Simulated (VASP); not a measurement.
A convergence study with VASP on Sc (hcp): one setting is varied, all else stays as given below, so the limit is that of these other settings. The cell's lengths are 1 % over those of the tabulated start and one atom is moved, so it is off equilibrium.

```yaml
crystal:
  lattice:
    - [1.67155, -2.89521, 0.00000]
    - [1.67155, 2.89521, 0.00000]
    - [0.00000, 0.00000, 5.32270]
  atoms:
    - { symbol: Sc, position: [0.33333, 0.66667, 0.25000] }
    - { symbol: Sc, position: [0.68479, 0.35146, 0.75000] }
```

All values below come from PBE GGA, VASP's PBE PAW potentials (set 64) (plane waves; VASP). The tightest run used: 850 eV cut-off, 14×14×8 Γ-centred mesh, first-order Methfessel-Paxton smearing of 0.10 eV, potentials Sc_sv.

```json
[
 {"setting": "ENCUT = 150", "E (eV/atom)": "-5.3064", "pressure (GPa)": "-100.24", "largest force (eV/Å)": "0.078", "plane waves": "227"},
 {"setting": "ENCUT = 200", "E (eV/atom)": "-6.1904", "pressure (GPa)": "-11.37", "largest force (eV/Å)": "0.080", "plane waves": "342"},
 {"setting": "ENCUT = 250", "E (eV/atom)": "-6.2368", "pressure (GPa)": "-2.55", "largest force (eV/Å)": "0.078", "plane waves": "494"}
]
```

These are the cheaper rows. Estimate the results at ENCUT = 850, and how far the last row shown lies from them.

| quantity | tightest run | last row shown is off by |
|---|---|---|
| E (eV/atom) | -6.2385 | 0.0017 |
| pressure (GPa) | -2.17 | -0.39 |
| largest force (eV/Å) | 0.078 | 0.000 |

Left out are rungs that failed or repeat a setting and relaxations that didn't move; long series are thinned to 24 rows.

The compound is Sc in the hcp structure. The cell was not relaxed at this level, it is distorted from the ideal structure.
